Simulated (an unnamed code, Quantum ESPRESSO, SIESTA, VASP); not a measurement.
# Code comparison for AgI (F-43m, 2 atoms in the cell)

Self-consistent single point.

```
CELL_PARAMETERS angstrom
      0.00000     3.25000     3.25000
      3.25000     0.00000     3.25000
      3.25000     3.25000     0.00000
ATOMIC_POSITIONS crystal
  Ag 0.00000 0.00000 0.00000
  I  0.25000 0.25000 0.25000
```

Shared settings, as the unnamed code writes them: kpoints.mp_grid.grid = 9 9 9; magnetization.spin_orbit = true; scf.occupations.method = fermi_dirac; scf.occupations.width = 0.0037 Ry. Potentials and cutoffs stand in the table.

```
code                                                                                                                                                                   model  pressure (GPa)  gap on the mesh (eV)       cutoff
----------------  ----------------------------------------------------------------------------------------------------------------------------------------------------------  --------------  --------------------  -----------
unnamed                                                                                                                      PBE with spin-orbit coupling, default PAW files            1.76                     –      default
SIESTA            GGA PBE with spin-orbit coupling, numerical atomic orbitals TZP, PseudoDojo PBE fully relativistic norm-conserving potentials (rewritten from UPF to PSML)               –                 1.276  grid 350 Ry
VASP                                                                                                            PBE, spin-orbit coupling, VASP's PBE PAW potentials (set 64)               –                 1.109       300 eV
Quantum ESPRESSO                                                                           PBE, spin-orbit coupling, PSlibrary fully relativistic PAW (PBE) pseudopotentials            1.44                 1.104        50 Ry
```

A dash marks a value that a program does not give, or that is left out as unsure.

No gap is tabulated for the unnamed code: it is not read from that output, or partly filled or unconverged empty levels leave it unsure.

Gaps are read on the mesh.

The unnamed code's pressure is given without its Pulay correction; with it, it is 1.79 GPa.

The spread over the values in the table: pressure (unnamed code and Quantum ESPRESSO only) within 0.32 GPa; gap on the mesh within 0.172 eV.

SIESTA uses small atom-centred bases, whose incompleteness enters pressures, forces and empty levels differently from a plane-wave cutoff. In the gap, SIESTA (by 0.169) lies more than 0.12 eV from the median of the plane-wave programs.

VASP's run is marked for a possible Pulay error in its stress at this cutoff; no cutoff test was made.

The starting cell has typed, rounded lattice constants, without a prior relaxation at this level.

Keys are those of the unnamed code.
